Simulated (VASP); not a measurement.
Calculation: PBEsol GGA, VASP's PBE PAW potentials (set 64) (plane waves; VASP 6.6.1). Each cell was relaxed at this level, without spin-orbit coupling.

**Question.** Which of these comes out without a gap?
(A) MgH2, P4_2/mnm (136)
(B) TiAl3, I4/mmm (139)
(C) CdF2, Fm-3m (225)
(D) Be2C, Fm-3m (225)

**Answer.** B, TiAl3, I4/mmm (139). The others have gaps of 3.52 eV (MgH2, P4_2/mnm (136)), 2.88 eV (CdF2, Fm-3m (225)), 1.06 eV (Be2C, Fm-3m (225)).
